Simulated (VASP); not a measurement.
# Settings for CH₂F₂: constrained molecular dynamics

CH₂F₂, molecule in box, 5 atoms in the cell. PBE, constrained or biased molecular dynamics; PAW potentials F, C, H (PBE set). VASP 6.6.1.

Wanted: energy drift within 1 meV/atom/ps; spread of the total energy within 1 meV/atom.

Temperature (K): 300; Held coordinates: all bonds to hydrogen; Forces: trained on the fly.

POSCAR:
```
H2CF2
   1.00000000000000
     8.5000000000000000    0.0000000000000000    0.0000000000000000
     0.0000000000000000    8.0000000000000000    0.0000000000000000
     0.0000000000000000    0.0000000000000000    7.5000000000000000
  F               C               H
     2     1     2
Direct
     0.5198309223177150    0.4738018413946261    0.5200614871684772
     0.7825652622129361    0.4738038023996190    0.5200821212677447
     0.6511921087073280    0.4449056022230410    0.6237479967632853
     0.6511854434294823    0.5345735221751512    0.7352734448337023
     0.6511901546093525    0.3128590337136695    0.6654322949675173
```

The series start from Time step (fs): 1; SHAKETOL: 1e-6. Each series keeps the choices made before it, and each single choice may use up half of a tolerance.

## Time step (fs)

| Time step (fs) | Energy drift (meV/atom/ps) | Spread of the total energy (meV/atom) | Time (s) |
|---|---|---|---|
| 4 | 0.0 | 0.9 | 2.4 |
| 3 | 0.0 | 0.4 | 3.0 |
| 2 | 0.0 | 0.2 | 4.1 |
| 1.5 | 0.0 | 0.1 | 5.4 |
| 1 | 0.0 | 0.0 | 6.7 |
| 0.5 (reference) | 0.0 | 0.0 | 14 |

Chosen: 3, the loosest value from which every tighter one stays within half of the tolerance.

## SHAKETOL

| SHAKETOL | Energy drift (meV/atom/ps) | Spread of the total energy (meV/atom) | Time (s) |
|---|---|---|---|
| 0.01 | -0.7 | 2.1 | 2.9 |
| 0.001 | -0.1 | 0.5 | 2.8 |
| 0.0001 | 0.0 | 0.4 | 2.8 |
| 1e-5 | 0.0 | 0.4 | 3.1 |
| 1e-6 | 0.0 | 0.4 | 3.0 |
| 1e-8 (reference) | 0.0 | 0.4 | 3.3 |

Chosen: 0.001.

## All choices together

| Input | Energy drift (meV/atom/ps) | Spread of the total energy (meV/atom) | Time (s) |
|---|---|---|---|
| no constraints at a long step (naive) | no result | no result | 0.8 |
| chosen settings | -0.1 | 0.5 | 2.8 |
| reference settings throughout | 0.0 | 0.0 | 14 |

The tolerance is met.

## The input

INCAR:
```
PREC = Normal ; ENCUT = 400
ISYM = 0 ; ISMEAR = 0
SIGMA = 0.05 ; LWAVE = F
LCHARG = F ; ML_LMLFF = T
ML_MODE = run ; NWRITE = 0
IBRION = 0 ; ISIF = 2
TEBEG = 300 ; POTIM = 3.0
RANDOM_SEED = 330546 0 0 ; MDALGO = 1
ANDERSEN_PROB = 0.0 ; SHAKETOL = 0.001
NSW = 3330 ; ML_OUTBLOCK = 10
```

KPOINTS:
```
k-points
0
Gamma
  1 1 1
```

ICONST:
```
R 3 5 0
R 3 4 0
```

Commands:
```
cat potpaw_PBE.64/F/POTCAR potpaw_PBE.64/C/POTCAR potpaw_PBE.64/H/POTCAR > POTCAR
cp ../ML_FF ML_FF
cp ../POSCAR.min POSCAR
mpirun -np 4 vasp_gam > vasp.out
```

Limits: ML_FF is the force field of an earlier training run on this subject; POSCAR.min is its relaxed minimum; forces come from a force field fitted to DFT on this subject alone.

The chosen input took VASP 6.6.1 2.8 s on 4 cores (Intel Xeon Platinum 8259CL @ 2.50GHz (Skylake/Cascade Lake)), a shared host.
